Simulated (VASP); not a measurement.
Write the native input for VASP 6.6.1 that does the following.

```yaml
Task: single point
Functional: PBE
Dispersion: D3(BJ)
Potentials_or_basis: VASP PAW PBE potentials, release 64 (Zr_sv, C, O)
Cutoff: 520 eV
k_mesh: 9 × 9 × 1
Occupations: gaussian, width 0.1 eV
Spin: no spin polarisation
Dipole_correction: yes
Further_INCAR_settings: ALGO = Fast; EDIFF = 1e-06; NBANDS = 28
```

The structure of Zr2CO2 lies in POSCAR:

```
Zr2CO2
1.0
    3.1953533229      0.0000000000      0.0000000000
   -1.5976766615      2.7672571517      0.0000000000
    0.0000000000      0.0000000000     34.0000000000
Zr C O
2 1 2
Direct
    0.3333333333      0.6666666667      0.5434577251
    0.6666666667      0.3333333333      0.4565422749
    0.0000000000      0.0000000000      0.5000000000
    0.0000000000      0.0000000000      0.5751873718
    0.0000000000      0.0000000000      0.4248126282
```

The cell was built by a generator and needn't be a form met in nature.

These files were run (other wordings do the same):

INCAR

```
SYSTEM = Zr2CO2
ALGO = Fast
DIPOL = 0.5 0.5 0.500
EDIFF = 1E-6
ENCUT = 520
GGA = PE
IDIPOL = 3
ISIF = 2
ISMEAR = 0
IVDW = 12
LASPH = .TRUE.
LCHARG = .FALSE.
LDIPOL = .TRUE.
LREAL = .FALSE.
LWAVE = .FALSE.
NBANDS = 28
NELM = 100
PREC = Accurate
SIGMA = 0.1
```

KPOINTS

```
k-points
0
G
  9 9 1
  0 0 0
```

Potentials or basis: VASP PAW PBE potentials, release 64 (Zr_sv, C, O).

Launch:

```sh
$ cat potpaw_PBE.64/Zr_sv/POTCAR potpaw_PBE.64/C/POTCAR potpaw_PBE.64/O/POTCAR > POTCAR
$ mpirun -np 1 vasp_std > vasp.out
```

It gave:

The largest force is 0.025 eV/Å and the band gap on the k mesh is 0.55 eV, indirect (least direct gap 0.65 eV). The dispersion energy per atom is -0.217 eV.

It took 4.1 min on 1 thread of Intel(R) Xeon(R) Platinum 8488C (Sapphire Rapids) (shared host), peak memory 0.41 GiB.
